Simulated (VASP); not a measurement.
# SiF4 on Si(100), buckled dimers, part 4 of 10

Wanted: the adsorption energy and geometry of SiF4 on Si(100), buckled dimers. The molecule starts over a lower dimer atom site, upright.

VASP 6.6.1, plane waves and PAW; the level of theory is named at each step.

So far. Step 4 (The free molecule): The run ended after 3 ionic steps, 0.000 eV below its first step, once the forces on the free atoms met EDIFFG = -0.03. Step 4 (The free molecule): Energy at zero smearing: -28.30446 eV.

### 5. The molecule on the surface

This step: PBE with D3(BJ); plane waves and PAW (Si, H, F) (VASP 6.6.1).

System of this step: Si(100), buckled dimers. The cell holds 37 atoms: 25 Si, 8 H and 4 F. Cell: a = 7.707 Å, b = 7.707 Å, c = 27.323 Å, α = 90.0°, β = 90.0°, γ = 90.0°. It derives from Si. six layers of Si with buckled dimers on top and H below. Vacuum lies along c.

The molecule is set on the slab as cut, not on the relaxed one, and relaxes with the free layers. ISYM = 0 lifts the symmetry, but a start on a mirror plane can still stay on it.

INCAR reads:

```
SYSTEM = Si25H8F4
PREC = Normal
ENCUT = 400
EDIFF = 1E-05
NELM = 120
ISMEAR = 0
SIGMA = 0.05
LREAL = Auto
ALGO = Fast
GGA = PE
IVDW = 12
NBANDS = 96
LORBIT = 11
LWAVE = .FALSE.
LCHARG = .FALSE.
KPAR = 4
NCORE = 2
LASPH = .TRUE.
IBRION = 2
NSW = 70
ISIF = 2
EDIFFG = -0.05
POTIM = 0.4
MAXMIX = 40
IDIPOL = 3
LDIPOL = .TRUE.
DIPOL = 0.5 0.5 0.437
ISYM = 0
```

POSCAR reads:

```
Si25H8F4
1.0
    7.7074639149      0.0000000000      0.0000000000
    0.0000000000      7.7074639149      0.0000000000
    0.0000000000      0.0000000000     27.3233051593
Si H F
25 8 4
Selective dynamics
Direct
    0.0000000000      0.0000000000      0.3111911200  F F F
    0.5000000000      0.0000000000      0.3111911200  F F F
    0.0000000000      0.5000000000      0.3111911200  F F F
    0.5000000000      0.5000000000      0.3111911200  F F F
    0.2500000000      0.0000000000      0.3610569800  F F F
    0.7500000000      0.0000000000      0.3610569800  F F F
    0.2500000000      0.5000000000      0.3610569800  F F F
    0.7500000000      0.5000000000      0.3610569800  F F F
    0.2500000000      0.2500000000      0.4109228300  T T T
    0.7500000000      0.2500000000      0.4109228300  T T T
    0.2500000000      0.7500000000      0.4109228300  T T T
    0.7500000000      0.7500000000      0.4109228300  T T T
    0.0000000000      0.2500000000      0.4607886900  T T T
    0.5000000000      0.2500000000      0.4607886900  T T T
    0.0000000000      0.7500000000      0.4607886900  T T T
    0.5000000000      0.7500000000      0.4607886900  T T T
    0.0000000000      0.0000000000      0.5106545500  T T T
    0.5000000000      0.0000000000      0.5106545500  T T T
    0.0000000000      0.5000000000      0.5106545500  T T T
    0.5000000000      0.5000000000      0.5106545500  T T T
    0.2500000000      0.0973082700      0.5715000400  T T T
    0.7500000000      0.0973082700      0.5458808800  T T T
    0.2500000000      0.4026917300      0.5458808800  T T T
    0.7500000000      0.4026917300      0.5715000400  T T T
    0.2500000000      0.4026917300      0.7062211600  T T T
    0.0000000000      0.1430561400      0.2744909500  F F F
    0.0000000000      0.8569438600      0.2744909500  F F F
    0.5000000000      0.1430561400      0.2744909500  F F F
    0.5000000000      0.8569438600      0.2744909500  F F F
    0.0000000000      0.6430561400      0.2744909500  F F F
    0.0000000000      0.3569438600      0.2744909500  F F F
    0.5000000000      0.6430561400      0.2744909500  F F F
    0.5000000000      0.3569438600      0.2744909500  F F F
    0.2500000000      0.4026917300      0.6483575100  T T T
    0.3867528400      0.5394445700      0.7255090500  T T T
    0.0631921500      0.4527467400      0.7255090500  T T T
    0.3000550100      0.2158838700      0.7255090500  T T T
```

KPOINTS reads:

```
Automatic mesh
0
Gamma
3 3 1
0 0 0
```

The projector-augmented-wave data sets are Si, H and F (PBE family, release 64).

On the command line:

```console
> mpirun -np 8 vasp_std
```

Log:

```text
[banner, memory and clock lines left out]
running    8 mpi-ranks, on    1 nodes
[...]
LDA part: xc-table for (Slater+PW92), standard interpolation
 POSCAR, INCAR and KPOINTS ok, starting setup
[...]
entering main loop
       N       E                     dE             d eps       ncg     rms          rms(c)
DAV:   1     0.773807894938E+03    0.77381E+03   -0.40559E+04  1000   0.854E+02
DAV:   2    -0.605630338281E+02   -0.83437E+03   -0.79504E+03  1312   0.197E+02
DAV:   3    -0.181150702434E+03   -0.12059E+03   -0.11960E+03  1128   0.805E+01
DAV:   4    -0.184937902573E+03   -0.37872E+01   -0.37767E+01  1256   0.156E+01
[...]
RMM:  23    -0.177594318447E+03   -0.10264E-04   -0.22171E-06   418   0.292E-03    0.493E-04
RMM:  24    -0.177594329373E+03   -0.10925E-04   -0.13322E-06   389   0.241E-03    0.773E-04
RMM:  25    -0.177594332446E+03   -0.30732E-05   -0.77198E-07   312   0.200E-03
   1 F= -.18405612E+03 E0= -.18405601E+03  d E =-.184056E+03
[... from here on, the cycles between the ionic steps are left out ...]
   2 F= -.18448304E+03 E0= -.18448303E+03  d E =-.426921E+00
   6 F= -.18497142E+03 E0= -.18497138E+03  d E =-.107775E+00
  11 F= -.18515585E+03 E0= -.18515580E+03  d E =-.291023E-01
  16 F= -.18518467E+03 E0= -.18518466E+03  d E =-.711471E-02
  21 F= -.18519435E+03 E0= -.18519434E+03  d E =-.351291E-02
  26 F= -.18519969E+03 E0= -.18519969E+03  d E =-.227737E-02
  31 F= -.18520261E+03 E0= -.18520260E+03  d E =-.141856E-02
  36 F= -.18520416E+03 E0= -.18520415E+03  d E =-.637626E-03
  41 F= -.18520515E+03 E0= -.18520514E+03  d E =-.283818E-03
  46 F= -.18520834E+03 E0= -.18520832E+03  d E =-.539013E-03
  51 F= -.18521194E+03 E0= -.18521191E+03  d E =-.191589E-02
  56 F= -.18521777E+03 E0= -.18521775E+03  d E =-.273141E-02
  61 F= -.18521983E+03 E0= -.18521982E+03  d E =-.168117E-02
  66 F= -.18522339E+03 E0= -.18522338E+03  d E =-.171374E-02
  69 F= -.18522423E+03 E0= -.18522422E+03  d E =-.740591E-03
  70 F= -.18522480E+03 E0= -.18522479E+03  d E =-.566831E-03
[...]
trial-energy change:   -0.000567  1 .order   -0.000584   -0.000635   -0.000532
 step:   1.1067(harm=  1.7009)  dis= 0.02074  next Energy=  -185.226185 (dE=-0.195E-02)
```

Wall time 40 min (8 MPI ranks of AMD EPYC 7R43, shared host); peak memory 4.8 GiB.

Parts of OUTCAR (step 5):

```text
 Edisp (eV)   -6.42072

 dipolmoment           0.000000      0.000000     -0.000755 electrons x Angstroem

 k-point     1 :       0.0000    0.0000    0.0000
  band No.  band energies     occupation
    ...
     64      -2.1755      2.00000
     65      -2.0815      2.00000
     66      -2.0482      2.00000
     67      -1.8087      2.00000
     68      -1.8026      2.00000
     69      -1.2952      0.00074
     70      -0.4429      0.00000
     71      -0.4028      0.00000
     72      -0.2939      0.00000
     73      -0.0767      0.00000
    ...

 Edisp (eV)   -6.41986

  Total      -8.88771     1.23287    -9.46113    -0.07554     0.58061    -0.00011
  in kB      -8.77292     1.21695    -9.33893    -0.07456     0.57311    -0.00011
  external pressure =       -5.63 kB  Pullay stress =        0.00 kB

 POSITION                                       TOTAL-FORCE (eV/Angst)
 -----------------------------------------------------------------------------------
      0.00000      0.00000      8.50277         0.003874     -0.165675     -0.316638
      3.85373      0.00000      8.50277        -0.003744     -0.164616     -0.316661
      0.00000      3.85373      8.50277         0.000395      0.148690     -0.316506
      3.85373      3.85373      8.50277        -0.000164      0.148167     -0.316867
      1.92687      0.00000      9.86527        -0.000803     -0.496369     -0.359076
      5.78060      0.00000      9.86527        -0.000545     -0.299932     -0.314953
      1.92687      3.85373      9.86527         0.000093      0.278158     -0.349656
      5.78060      3.85373      9.86527        -0.001962      0.458451     -0.343971
      1.92670      1.91604     11.14272         0.001030      0.013179     -0.023327
      5.78064      1.93564     11.14657        -0.002881     -0.015140     -0.033111
      1.92686      5.76698     11.28546        -0.002366      0.005089      0.013295
      5.78001      5.78824     11.28747         0.003400     -0.017552      0.013594
      0.00164      1.91525     12.44837         0.002881     -0.003680      0.006261
      3.85173      1.91484     12.44844        -0.002050     -0.001617      0.003150
[...]
-----------------------------------------------------------------------------------
    total drift:                                0.004009      0.006559     -0.101248

  FREE ENERGIE OF THE ION-ELECTRON SYSTEM (eV)
  ---------------------------------------------------
  free  energy   TOTEN  =      -185.2247989322 eV

  energy  without entropy=     -185.2247767542  energy(sigma->0) =     -185.22478784

 vacuum level on the upper side and lower side of the slab         3.367         3.400

[... 3 parts as in an earlier step ...]

[... 12 further parts left out ...]
[key lines of the parts left out:]
E-fermi :  -1.4145
```

Relaxation path (22 of 70):

| step | energy less that of the first step (eV) | largest force (eV/Å) |
| --- | --- | --- |
| 1 | 0.0000 | 1.3518 |
| 4 | -0.8075 | 2.3060 |
| 8 | -1.0408 | 0.5173 |
| 11 | -1.0997 | 0.3046 |
| 14 | -1.1208 | 0.2776 |
| 17 | -1.1296 | 0.3151 |
| 21 | -1.1382 | 0.2030 |
| 24 | -1.1423 | 0.2044 |
| 27 | -1.1444 | 0.0734 |
| 31 | -1.1465 | 0.0998 |
| 34 | -1.1474 | 0.0641 |
| 37 | -1.1482 | 0.0938 |
| 40 | -1.1487 | 0.0817 |
| 44 | -1.1518 | 0.1360 |
| 47 | -1.1534 | 0.0940 |
| 50 | -1.1545 | 0.2163 |
| 54 | -1.1589 | 0.1078 |
| 57 | -1.1596 | 0.5234 |
| 60 | -1.1637 | 0.0759 |
| 63 | -1.1648 | 0.0551 |
| 67 | -1.1674 | 0.1181 |
| 70 | -1.1687 | 0.1138 |

The atoms that moved most (Å):

| atom | dx | dy | dz | length |
| --- | --- | --- | --- | --- |
| F34 | 0.017 | 0.438 | 0.074 | 0.445 |
| Si23 | -0.001 | -0.246 | -0.202 | 0.319 |
| Si22 | -0.001 | 0.200 | -0.229 | 0.303 |
| F37 | 0.010 | 0.032 | -0.258 | 0.261 |
| F35 | -0.003 | -0.014 | 0.256 | 0.256 |
| Si21 | -0.001 | -0.153 | -0.185 | 0.240 |
| Si24 | -0.001 | 0.091 | -0.200 | 0.220 |
| Si19 | -0.115 | -0.112 | 0.007 | 0.161 |

The relaxed structure:

```
Si H F
1.0
     7.70746    0.00000    0.00000
     0.00000    7.70746    0.00000
     0.00000    0.00000   27.32331
Si H F
25 8 4
Cartesian
  0.0000 0.0000 8.5028
  3.8537 0.0000 8.5028
  0.0000 3.8537 8.5028
  3.8537 3.8537 8.5028
  1.9269 0.0000 9.8653
  5.7806 0.0000 9.8653
  1.9269 3.8537 9.8653
  5.7806 3.8537 9.8653
  1.9267 1.9160 11.1427
  5.7806 1.9356 11.1466
  1.9269 5.7670 11.2855
  5.7800 5.7882 11.2875
  0.0016 1.9152 12.4484
  3.8517 1.9148 12.4484
  0.0006 5.7673 12.6936
  3.8524 5.7674 12.6940
  0.1221 0.0791 13.9539
  3.7298 0.0791 13.9546
  -0.1150 3.7418 13.9597
  3.9673 3.7416 13.9594
  1.9258 0.5975 15.4302
  5.7796 0.9496 14.6867
  1.9260 2.8577 14.7129
  5.7798 3.1943 15.4149
  1.9324 3.2098 19.3420
  0.0000 1.1026 7.5000
  0.0000 6.6049 7.5000
  3.8537 1.1026 7.5000
  3.8537 6.6049 7.5000
  0.0000 4.9563 7.5000
  0.0000 2.7511 7.5000
  3.8537 4.9563 7.5000
  3.8537 2.7511 7.5000
  1.9438 3.5418 17.7891
  2.9783 4.1439 20.0789
  0.4798 3.4735 19.9139
  2.3228 1.6957 19.5649
```

The run used up its steps with a largest force of 0.11 eV/Å at its last finished step, so it is continued.

### 6. Going on with the relaxation

The relaxation goes on from its last finished geometry.

Edit INCAR of step 5 so:

```diff
@@ -22,3 +22,3 @@
 EDIFFG = -0.05
-POTIM = 0.4
+POTIM = 0.25
 MAXMIX = 40
```

POSCAR reads:

```
Si25H8F4
1.0
    7.7074639149      0.0000000000      0.0000000000
    0.0000000000      7.7074639149      0.0000000000
    0.0000000000      0.0000000000     27.3233051593
Si H F
25 8 4
Selective dynamics
Direct
    0.0000000000      0.0000000000      0.3111911200  F F F
    0.5000000000      0.0000000000      0.3111911200  F F F
    0.0000000000      0.5000000000      0.3111911200  F F F
    0.5000000000      0.5000000000      0.3111911200  F F F
    0.2500000000      0.0000000000      0.3610569800  F F F
    0.7500000000      0.0000000000      0.3610569800  F F F
    0.2500000000      0.5000000000      0.3610569800  F F F
    0.7500000000      0.5000000000      0.3610569800  F F F
    0.2499779990      0.2485951349      0.4078102275  T T T
    0.7500055804      0.2511383250      0.4079509286  T T T
    0.2499993324      0.7482326478      0.4130341956  T T T
    0.7499241584      0.7509921452      0.4131078641  T T T
    0.0002127599      0.2484928973      0.4555952248  T T T
    0.4997397861      0.2484392580      0.4555978673  T T T
    0.0000721657      0.7482722762      0.4645691846  T T T
    0.4998311499      0.7482935307      0.4645860313  T T T
    0.0158472033      0.0102571959      0.5106959951  T T T
    0.4839185334      0.0102663689      0.5107206246  T T T
    0.9850754800      0.4854776592      0.5109084253  T T T
    0.5147323117      0.4854534071      0.5108977808  T T T
    0.2498619343      0.0775219966      0.5647255592  T T T
    0.7498681975      0.1232027902      0.5375168236  T T T
    0.2498904818      0.3707763614      0.5384728602  T T T
    0.7499030204      0.4144419731      0.5641679185  T T T
    0.2507229445      0.4164559114      0.7078921778  T T T
    0.0000000000      0.1430561400      0.2744909500  F F F
    0.0000000000      0.8569438600      0.2744909500  F F F
    0.5000000000      0.1430561400      0.2744909500  F F F
    0.5000000000      0.8569438600      0.2744909500  F F F
    0.0000000000      0.6430561400      0.2744909500  F F F
    0.0000000000      0.3569438600      0.2744909500  F F F
    0.5000000000      0.6430561400      0.2744909500  F F F
    0.5000000000      0.3569438600      0.2744909500  F F F
    0.2521916898      0.4595270566      0.6510600177  T T T
    0.3864177546      0.5376451957      0.7348623580  T T T
    0.0622473676      0.4506650741      0.7288244704  T T T
    0.3013685130      0.2200077462      0.7160507434  T T T
```

KPOINTS is that of step 5.

On the command line:

```console
> mpirun -np 8 vasp_std
```

Log:

```text
[... set-up lines as in an earlier step ...]
 entering main loop
       N       E                     dE             d eps       ncg     rms          rms(c)
DAV:   1     0.790484634350E+03    0.79048E+03   -0.40477E+04   984   0.854E+02
DAV:   2    -0.596775772623E+02   -0.85016E+03   -0.80820E+03  1320   0.199E+02
DAV:   3    -0.182379728037E+03   -0.12270E+03   -0.12171E+03  1120   0.812E+01
DAV:   4    -0.186266671031E+03   -0.38869E+01   -0.38770E+01  1264   0.158E+01
DAV:   5    -0.186394658844E+03   -0.12799E+00   -0.12796E+00  1440   0.275E+00    0.234E+01
RMM:   6    -0.180213826592E+03    0.61808E+01   -0.13072E+01   965   0.721E+00    0.132E+01
RMM:   7    -0.178915030066E+03    0.12988E+01   -0.56676E+00   969   0.483E+00    0.374E+00
RMM:   8    -0.178817082025E+03    0.97948E-01   -0.68783E-01   988   0.224E+00    0.113E+00
RMM:   9    -0.178805449153E+03    0.11633E-01   -0.18879E-01  1011   0.121E+00    0.547E-01
RMM:  10    -0.178801909141E+03    0.35400E-02   -0.51354E-02  1068   0.580E-01    0.230E-01
RMM:  11    -0.178801045429E+03    0.86371E-03   -0.15369E-02   991   0.309E-01    0.188E-01
RMM:  12    -0.178801157017E+03   -0.11159E-03   -0.68627E-03  1115   0.209E-01    0.768E-02
RMM:  13    -0.178802167739E+03   -0.10107E-02   -0.14370E-03   999   0.986E-02    0.561E-02
RMM:  14    -0.178802605577E+03   -0.43784E-03   -0.79072E-04  1022   0.705E-02    0.295E-02
RMM:  15    -0.178803637182E+03   -0.10316E-02   -0.41126E-04   943   0.418E-02    0.281E-02
RMM:  16    -0.178803855855E+03   -0.21867E-03   -0.97526E-05   902   0.224E-02    0.170E-02
RMM:  17    -0.178804527758E+03   -0.67190E-03   -0.62073E-05   851   0.174E-02    0.657E-03
RMM:  18    -0.178804548447E+03   -0.20689E-04   -0.22836E-05   684   0.967E-03    0.501E-03
RMM:  19    -0.178804795547E+03   -0.24710E-03   -0.35244E-05   760   0.123E-02    0.617E-03
RMM:  20    -0.178804844708E+03   -0.49161E-04   -0.68135E-06   616   0.559E-03    0.416E-03
RMM:  21    -0.178804884034E+03   -0.39326E-04   -0.53720E-06   578   0.529E-03    0.243E-03
RMM:  22    -0.178804914730E+03   -0.30695E-04   -0.16217E-06   511   0.291E-03    0.769E-04
RMM:  23    -0.178804929245E+03   -0.14515E-04   -0.90789E-07   417   0.228E-03    0.632E-04
RMM:  24    -0.178804938740E+03   -0.94958E-05   -0.56228E-07   375   0.204E-03
   1 F= -.18522480E+03 E0= -.18522479E+03  d E =-.185225E+03
 curvature:   0.00 expect dE= 0.000E+00 dE for cont linesearch  0.000E+00
 trial: gam= 0.00000 g(F)=  0.119E-02 g(S)=  0.000E+00 ort = 0.000E+00 (trialstep = 0.100E+01)
 search vector abs. value=  0.119E-02
 bond charge predicted
       N       E                     dE             d eps       ncg     rms          rms(c)
DAV:   1    -0.178805134834E+03   -0.20559E-03   -0.10754E-01  1064   0.770E-01    0.161E-01
RMM:   2    -0.178805229666E+03   -0.94832E-04   -0.33193E-03   996   0.136E-01    0.854E-02
RMM:   3    -0.178805345166E+03   -0.11550E-03   -0.96209E-04   961   0.716E-02    0.201E-02
RMM:   4    -0.178805345199E+03   -0.32853E-07   -0.16524E-04   745   0.311E-02    0.222E-02
RMM:   5    -0.178805352218E+03   -0.70193E-05   -0.58141E-05   708   0.174E-02
   2 F= -.18522527E+03 E0= -.18522525E+03  d E =-.466059E-03
[...]
3 F= -.18522530E+03 E0= -.18522529E+03  d E =-.503875E-03
 curvature:  -0.42 expect dE=-0.235E-03 dE for cont linesearch -0.201E-06
 trial: gam= 0.45062 g(F)=  0.559E-03 g(S)=  0.000E+00 ort = 0.238E-04 (trialstep = 0.971E+00)
 search vector abs. value=  0.821E-03
 bond charge predicted
       N       E                     dE             d eps       ncg     rms          rms(c)
DAV:   1    -0.178805633890E+03   -0.23970E-03   -0.40597E-02  1080   0.513E-01    0.798E-02
RMM:   2    -0.178805608505E+03    0.25385E-04   -0.10542E-03   998   0.870E-02    0.451E-02
RMM:   3    -0.178805682232E+03   -0.73727E-04   -0.10877E-04   885   0.319E-02    0.351E-02
RMM:   4    -0.178805713567E+03   -0.31336E-04   -0.14480E-04   723   0.266E-02    0.125E-02
RMM:   5    -0.178805714045E+03   -0.47791E-06   -0.14972E-05   646   0.986E-03
   4 F= -.18522571E+03 E0= -.18522570E+03  d E =-.410635E-03
 trial-energy change:   -0.000411  1 .order   -0.000417   -0.000553   -0.000282
 step:   1.9788(harm=  1.9788)  dis= 0.00264  next Energy=  -185.225867 (dE=-0.564E-03)
 reached required accuracy - stopping structural energy minimisation
```

The job ended after 3.1 min (8 MPI ranks; peak memory 4 GiB; 25 min of CPU time).

From OUTCAR (step 6):

```text
   NELECT =     136.0000    total number of electrons

 Edisp (eV)   -6.41991

 dipolmoment           0.000000      0.000000     -0.000689 electrons x Angstroem

 E-fermi :  -1.4142

 k-point     1 :       0.0000    0.0000    0.0000
  band No.  band energies     occupation
    ...
     64      -2.1746      2.00000
     65      -2.0828      2.00000
     66      -2.0456      2.00000
     67      -1.8077      2.00000
     68      -1.8016      2.00000
     69      -1.2940      0.00068
     70      -0.4454      0.00000
     71      -0.4007      0.00000
     72      -0.2940      0.00000
     73      -0.0778      0.00000
    ...

 Edisp (eV)   -6.42000

  Total      -8.77611     1.19319    -9.40380     0.00036     0.60802     0.01627
  in kB      -8.66276     1.17778    -9.28234     0.00036     0.60017     0.01606
  external pressure =       -5.59 kB  Pullay stress =        0.00 kB

 POSITION                                       TOTAL-FORCE (eV/Angst)
 -----------------------------------------------------------------------------------
      0.00000      0.00000      8.50277         0.004086     -0.166758     -0.317177
      3.85373      0.00000      8.50277        -0.003994     -0.166154     -0.317153
      0.00000      3.85373      8.50277         0.000142      0.149497     -0.317103
      3.85373      3.85373      8.50277         0.000083      0.149387     -0.317383
      1.92687      0.00000      9.86527        -0.000898     -0.496589     -0.359997
      5.78060      0.00000      9.86527        -0.000452     -0.315873     -0.318726
      1.92687      3.85373      9.86527        -0.000136      0.287971     -0.353381
      5.78060      3.85373      9.86527        -0.001778      0.456338     -0.347780
      1.92674      1.91664     11.14165        -0.000014      0.002545     -0.003582
      5.78051      1.93493     11.14504        -0.000258     -0.003248     -0.005265
      1.92675      5.76722     11.28603        -0.000790      0.002690     -0.002023
      5.78018      5.78733     11.28809         0.001151     -0.010295      0.000246
      0.00175      1.91510     12.44872        -0.001064      0.002440      0.006858
      3.85164      1.91478     12.44865         0.000431      0.002218      0.007162
      0.00051      5.76721     12.69240        -0.000360      0.000264     -0.007921
      3.85249      5.76734     12.69283         0.000845     -0.000765     -0.009278
      0.12170      0.07806     13.95414        -0.004337     -0.007142      0.008066
      3.73031      0.07801     13.95483         0.006250     -0.007196      0.008432
      7.59310      3.74353     13.96067         0.004626      0.016278      0.012866
      3.96663      3.74323     13.96035        -0.004760      0.015436      0.012825
      1.92572      0.59779     15.43196         0.000258      0.006624      0.022298
      5.77974      0.94962     14.68858        -0.000121      0.000782      0.023174
      1.92598      2.85919     14.71364        -0.000156      0.019429      0.012058
      5.77980      3.19558     15.41706         0.000683      0.024027      0.029514
[...]
-----------------------------------------------------------------------------------
    total drift:                                0.004604      0.014768     -0.090344

  FREE ENERGIE OF THE ION-ELECTRON SYSTEM (eV)
  ---------------------------------------------------
  free  energy   TOTEN  =      -185.2257138223 eV

  energy  without entropy=     -185.2256934120  energy(sigma->0) =     -185.22570362

 vacuum level on the upper side and lower side of the slab         3.460         3.464

[... 6 parts as in an earlier step ...]

[... 8 further parts left out ...]
```

Hardly anything moved in the relaxation; the energy changed by under 0.2 meV an atom.

This step gave:

```yaml
electronic_cycles: 37
electrons: 136
free_energy_toten: -185.2257 eV
fermi_energy: -1.414 eV
dipole_moment: 0, 0, -6.89e-4 e·Å
gap_on_the_k_mesh: 0.2531 eV
least_direct_gap_on_the_k_mesh: 0.5076 eV
```

The run ended after 4 ionic steps, 0.001 eV below its first step, once the forces on the free atoms met EDIFFG = -0.05.

(Continued in part 5 of 10.)

[Lines on the potential files, build, host, timing and source positions are cut from VASP's logs without a mark.]

[Logs are printed without paths, hosts, clocks, repeated set-up lines and the standing remarks that a program may print on its own settings, such as how far it seeks lower states.]

[Hosts, paths, dates, database ids (printed as entryN), source tags and the programs' standing remarks are cut or masked in the printed files.]

[Runs that stopped without an error message from VASP are left out.]

[In band tables of VASP the shares of atoms and orbitals are scaled to a sum of 1 inside the atoms' spheres.]
